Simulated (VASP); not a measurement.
Computed with LDA (Ceperley-Alder, Perdew-Zunger), VASP's LDA PAW potentials (set 64) (plane waves; VASP 6.6.1).

VASP input:

**KPOINTS**
```
Automatic mesh
0
gamma
11 11 11
0.5 0.5 0.5
```

### POSCAR
```
TaAs
1.0
 -1.7562510000   1.7562510000   5.9852990000
  1.7562510000  -1.7562510000   5.9852990000
  1.7562510000   1.7562510000  -5.9852990000
Ta As
2 2
Cart
  1.7562510000   0.0000000000   5.9849398821
 -0.0000000000   0.0000000000   8.9775893821
  1.7562510000   0.0000000000   0.9891305127
  0.0000000000  -0.0000000000   3.9817800127
```

INCAR:
```
ALGO=Normal
EDIFF=1E-6
ENCUT=300
ISIF=2
ISMEAR=-1
LASPH=T
LCHARG=F
LMAXMIX=6
LREAL=F
LWAVE=F
NELM=100
PREC=Accurate
SIGMA=0.136
SYSTEM=TaAs
```

POTCAR, in this order: Ta_pv As (LDA.64 set). Program: vasp_std.

The run wrote:

OUTCAR:
```
 ion  position               nearest neighbor table
   1  0.500  1.000  0.500-   4 2.66   4 2.66   3 2.67   3 2.67   3 2.67   3 2.67   2 3.47   2 3.47
                             2 3.47   2 3.47
   2  0.750  0.750  0.000-   3 2.66   3 2.66   4 2.67   4 2.67   4 2.67   4 2.67   1 3.47   1 3.47
                             1 3.47   1 3.47
   3  0.083  0.583  0.500-   2 2.66   2 2.66   1 2.67   1 2.67   1 2.67   1 2.67
   4  0.333  0.333  0.000-   1 2.66   1 2.66   2 2.67   2 2.67   2 2.67   2 2.67
  LATTYP: Found a body centered tetragonal cell.
 ALAT       =     3.5125020000
 C/A-ratio  =     3.4079974901
 Subroutine PRICEL returns:
 Original cell was already a primitive cell.
 Subroutine GETGRP returns: Found  8 space group operations
The static configuration has the point symmetry C_2v.
 The point group associated with its full space group is C_4v.
The dynamic configuration has the point symmetry C_2v.
 Subroutine INISYM returns: Found  8 space group operations
 Subroutine IBZKPT returns following result:
 Found    126 irreducible k-points:

 Following reciprocal coordinates:
            Coordinates               Weight
  0.045455  0.045455  0.045455      8.000000
  0.136364  0.045455  0.045455     16.000000
  0.227273  0.045455  0.045455     16.000000
  0.318182  0.045455  0.045455     16.000000
  0.409091  0.045455  0.045455     16.000000
 -0.045455  0.045455  0.045455      4.000000
  0.136364  0.136364  0.045455      8.000000
  0.227273  0.136364  0.045455     16.000000
  0.318182  0.136364  0.045455     16.000000
  0.409091  0.136364  0.045455     16.000000
  0.500000  0.136364  0.045455     16.000000
 -0.409091  0.136364  0.045455     16.000000
 -0.318182  0.136364  0.045455     16.000000
 -0.227273  0.136364  0.045455      8.000000
 -0.136364  0.136364  0.045455      8.000000
 -0.045455  0.136364  0.045455      8.000000
  0.227273  0.227273  0.045455      8.000000
  0.318182  0.227273  0.045455     16.000000
...
```

**OSZICAR**
```
       N       E                     dE             d eps       ncg     rms          rms(c)
DAV:   1     0.168957360006E+03    0.16896E+03   -0.12747E+04  5312   0.101E+03
DAV:   2    -0.327215740496E+02   -0.20168E+03   -0.19506E+03  6136   0.300E+02
DAV:   3    -0.405296695952E+02   -0.78081E+01   -0.76099E+01  6444   0.538E+01
DAV:   4    -0.406943042929E+02   -0.16463E+00   -0.16268E+00  6568   0.671E+00
DAV:   5    -0.406979891206E+02   -0.36848E-02   -0.36796E-02  6280   0.801E-01    0.197E+01
DAV:   6    -0.387416878030E+02    0.19563E+01   -0.76724E+00  6248   0.158E+01    0.806E+00
DAV:   7    -0.386385932037E+02    0.10309E+00   -0.46745E-01  6776   0.414E+00    0.256E+00
DAV:   8    -0.386179741260E+02    0.20619E-01   -0.42358E-02  6252   0.962E-01    0.302E-01
DAV:   9    -0.386175093703E+02    0.46476E-03   -0.27481E-03  6556   0.267E-01    0.122E-01
DAV:  10    -0.386174638839E+02    0.45486E-04   -0.33590E-04  6140   0.152E-01    0.169E-02
DAV:  11    -0.386174611457E+02    0.27382E-05   -0.28838E-05  6944   0.272E-02    0.112E-02
DAV:  12    -0.386174596645E+02    0.14811E-05   -0.11408E-05  6696   0.221E-02    0.162E-03
DAV:  13    -0.386174595960E+02    0.68549E-07   -0.67812E-07  3936   0.490E-03
   1 F= -.38617460E+02 E0= -.38590034E+02  d E =-.548503E-01
```

**OUTCAR**
```
------------------------ aborting loop because EDIFF is reached ----------------------------------------
  FORCE on cell =-STRESS in cart. coord.  units (eV):
  Direction    XX          YY          ZZ          XY          YZ          ZX
  --------------------------------------------------------------------------------------
  Total       -7.3830281     -7.3830281     -6.8737277      0.0000000      0.0000000      0.0000000
  in kB     -160.1865666   -160.1865666   -149.1364826      0.0000000      0.0000000      0.0000000
  external PRESSURE =    -156.5032053 kB  Pullay stress =       0.0000000 kB
  volume of cell :       73.84
      direct lattice vectors                 reciprocal lattice vectors
    -1.756251000  1.756251000  5.985299000     0.000000000  0.284697347  0.083538015
     1.756251000 -1.756251000  5.985299000     0.284697347  0.000000000  0.083538015
     1.756251000  1.756251000 -5.985299000     0.284697347  0.284697347  0.000000000
 POSITION                                       TOTAL-FORCE (eV/Angst)
 -----------------------------------------------------------------------------------
      1.75625      0.00000      5.98494        -0.000000     -0.000000     -0.007851
      0.00000      0.00000      8.97759         0.000000      0.000000     -0.007851
      1.75625      0.00000      0.98913        -0.000000      0.000000      0.007851
      0.00000      0.00000      3.98178         0.000000     -0.000000      0.007851
 -----------------------------------------------------------------------------------
    total drift:                               -0.000000     -0.000000      0.000553
  FREE ENERGIE OF THE ION-ELECTRON SYSTEM (eV)
  ---------------------------------------------------
  free  energy   TOTEN  =       -38.6174595960 eV

  energy  without entropy=      -38.5626093073  energy(sigma->0) =      -38.59003445
```
(Selected blocks of OUTCAR.)

File OUTCAR:
```
 val. band max:        6.2819921394   @ k =  -0.3182   0.4091   0.3182

 cond. band min:       6.2993698412   @ k =  -0.1364   0.5000   0.1364


 Fermi energy:         6.2987594163

 k-point     1 :       0.0455    0.0455    0.0455
  band No.  band energies     occupation
      1     -28.5484      2.00000
      2     -28.5439      2.00000
      3     -28.5287      2.00000
      4     -28.4064      2.00000
      5     -28.4041      2.00000
      6     -28.3538      2.00000
      7      -7.0147      2.00000
      8      -4.8954      2.00000
      9      -0.1046      2.00000
     10       2.9823      2.00000
     11       3.7266      2.00000
     12       3.7366      2.00000
     13       3.8157      2.00000
     14       4.3616      2.00000
     15       4.9952      1.99986
     16       5.1594      1.99954
     17       6.8631      0.03106
     18       7.3556      0.00084
     19       8.6857      0.00000
     20       8.7833      0.00000

 k-point     2 :       0.1364    0.0455    0.0455
  band No.  band energies     occupation
      1     -28.5741      2.00000
      2     -28.5426      2.00000
      3     -28.5188      2.00000
      4     -28.4305      2.00000
      5     -28.4021      2.00000
      6     -28.3577      2.00000
      7      -6.7055      2.00000
      8      -4.8436      2.00000
      9       0.1501      2.00000
     10       2.4313      2.00000
     11       2.8202      2.00000
     12       3.4822      2.00000
     13       3.8572      2.00000
     14       4.4634      2.00000
     15       5.1008      1.99970
     16       5.4856      1.99495
     17       6.6778      0.11609
     18       7.0819      0.00629
     19       8.2388      0.00000
     20       8.8772      0.00000

 k-point     3 :       0.2273    0.0455    0.0455
  band No.  band energies     occupation
      1     -28.6103      2.00000
      2     -28.5387      2.00000
      3     -28.5062      2.00000
      4     -28.4599      2.00000
      5     -28.3984      2.00000
...
```

At this cut-off the stress carries a Pulay error, which pulls relaxed volumes low. Unless said otherwise, spin-orbit coupling is left out, though it shifts the bands of the heavy elements here.

The structure comes from a computed database's TaAs entry, with its cell rescaled; how it stands against other phases isn't given here. The cell was not relaxed at this level and is stretched, hence the large negative pressure. The band edges are those on the k-mesh, and the small gap between them is no real one: TaAs is a semimetal.
